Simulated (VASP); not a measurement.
Calculation: PBE GGA, VASP's PBE PAW potentials (set 64) (plane waves; VASP 6.6.1).

Input for VASP

### INCAR
```
# general
SYSTEM  = WSe2
PREC    = Accurate
ENCUT   = 300
LREAL   = .False.
LASPH   = .True.

# electronic loop
EDIFF   = 1E-6
NELM    = 100
ALGO    = Normal
LMAXMIX = 6

# smearing
ISMEAR  = 1
SIGMA   = 0.8

# functional
GGA     = PE

# ions
ISIF    = 2

# output
LWAVE   = .False.
LCHARG  = .False.

# other
LDIPOL  = .True.
IDIPOL  = 3
DIPOL   = 0.5 0.5 0.5
```

POSCAR:
```
WSe2
3.2744470
  1.0000000000   0.0000000000   0.0000000000
 -0.4999998473   0.8660256220   0.0000000000
  0.0000000000   0.0000000000   6.7776329866
W Se
2 4
Cart
  0.5000005509   0.2886749187   4.4376348651
 -0.0000003982   0.5773507034   2.3399981215
 -0.0000003982   0.5773507034   4.9452592429
  0.5000005509   0.2886749187   1.8323737437
  0.5000005509   0.2886749187   2.8476224993
 -0.0000003982   0.5773507034   3.9300104873
```

**KPOINTS**
```
Automatic mesh
0
Gamma
9 9 1
0 0 0
```

POTCAR, in this order: W_sv Se (PBE.64 set). Program: vasp_std.

The resulting files:

OSZICAR:
```
       N       E                     dE             d eps       ncg     rms          rms(c)
DAV:   1     0.367414489482E+03    0.36741E+03   -0.22519E+04   936   0.100E+03
DAV:   2    -0.189811941488E+02   -0.38640E+03   -0.37896E+03   922   0.303E+02
DAV:   3    -0.442106136822E+02   -0.25229E+02   -0.25029E+02   922   0.747E+01
DAV:   4    -0.449627325600E+02   -0.75212E+00   -0.75006E+00   985   0.133E+01
DAV:   5    -0.449799730225E+02   -0.17240E-01   -0.17238E-01   956   0.204E+00    0.310E+01
DAV:   6    -0.434528801335E+02    0.15271E+01   -0.97754E+00   852   0.175E+01    0.114E+01
DAV:   7    -0.432238428153E+02    0.22904E+00   -0.39344E+00   882   0.819E+00    0.536E+00
DAV:   8    -0.430846011211E+02    0.13924E+00   -0.59819E-01  1017   0.442E+00    0.110E+00
DAV:   9    -0.430850643149E+02   -0.46319E-03   -0.60564E-02  1020   0.122E+00    0.792E-01
DAV:  10    -0.430827529644E+02    0.23114E-02   -0.16621E-02   993   0.808E-01    0.101E-01
DAV:  11    -0.430824174867E+02    0.33548E-03   -0.13115E-03   915   0.224E-01    0.121E-01
DAV:  12    -0.430822897134E+02    0.12777E-03   -0.16384E-04   937   0.678E-02    0.412E-02
DAV:  13    -0.430821307153E+02    0.15900E-03   -0.18418E-04   802   0.462E-02    0.172E-02
DAV:  14    -0.430821674720E+02   -0.36757E-04   -0.50220E-05   858   0.273E-02    0.247E-02
DAV:  15    -0.430822583081E+02   -0.90836E-04   -0.19392E-05   809   0.142E-02    0.129E-02
DAV:  16    -0.430823821408E+02   -0.12383E-03   -0.10251E-05   817   0.128E-02    0.642E-03
DAV:  17    -0.430824549158E+02   -0.72775E-04   -0.16626E-06   673   0.576E-03    0.309E-03
DAV:  18    -0.430824926648E+02   -0.37749E-04   -0.87895E-07   650   0.268E-03    0.166E-03
DAV:  19    -0.430825033421E+02   -0.10677E-04   -0.32235E-07   628   0.181E-03    0.871E-04
DAV:  20    -0.430825044703E+02   -0.11282E-05    0.35078E-08   603   0.108E-03    0.151E-04
DAV:  21    -0.430825047016E+02   -0.23131E-06    0.62836E-08   596   0.555E-04
   1 F= -.43082505E+02 E0= -.43144346E+02  d E =0.185524E+00
```

### OUTCAR
```
------------------------ aborting loop because EDIFF is reached ----------------------------------------
  FORCE on cell =-STRESS in cart. coord.  units (eV):
  Direction    XX          YY          ZZ          XY          YZ          ZX
  --------------------------------------------------------------------------------------
  Total        4.0509334      4.0509355      4.0348379      0.0000007      0.0000000      0.0000000
  in kB       31.4951008     31.4951166     31.3699620      0.0000056      0.0000000      0.0000000
  external PRESSURE =      31.4533931 kB  Pullay stress =       0.0000000 kB
  volume of cell :      206.07
      direct lattice vectors                 reciprocal lattice vectors
     3.274447000  0.000000000  0.000000000     0.305395079  0.176319833  0.000000000
    -1.637223000  2.835755000  0.000000000     0.000000000  0.352639773  0.000000000
     0.000000000  0.000000000 22.193000000     0.000000000  0.000000000  0.045059253
 POSITION                                       TOTAL-FORCE (eV/Angst)
 -----------------------------------------------------------------------------------
      1.63723      0.94525     14.53080        -0.000000      0.000000     -0.021634
     -0.00000      1.89050      7.66220         0.000000      0.000000      0.021634
     -0.00000      1.89050     16.19299        -0.000000      0.000000      0.631144
      1.63723      0.94525      6.00001         0.000000     -0.000000     -0.631144
      1.63723      0.94525      9.32439         0.000000      0.000000      0.572171
     -0.00000      1.89050     12.86861        -0.000000     -0.000000     -0.572171
 -----------------------------------------------------------------------------------
    total drift:                                0.000000     -0.000000      0.000000
  FREE ENERGIE OF THE ION-ELECTRON SYSTEM (eV)
  ---------------------------------------------------
  free  energy   TOTEN  =       -43.0825047016 eV

  energy  without entropy=      -43.2680282783  energy(sigma->0) =      -43.14434589
```
(Selected blocks of OUTCAR.)

At this cut-off the stress carries a Pulay error, which pulls relaxed volumes low. The cell holds a wide vacuum, so values per volume refer to the whole cell.

The cell is a sheet with vacuum, built from a database entry that may be metastable or hypothetical.
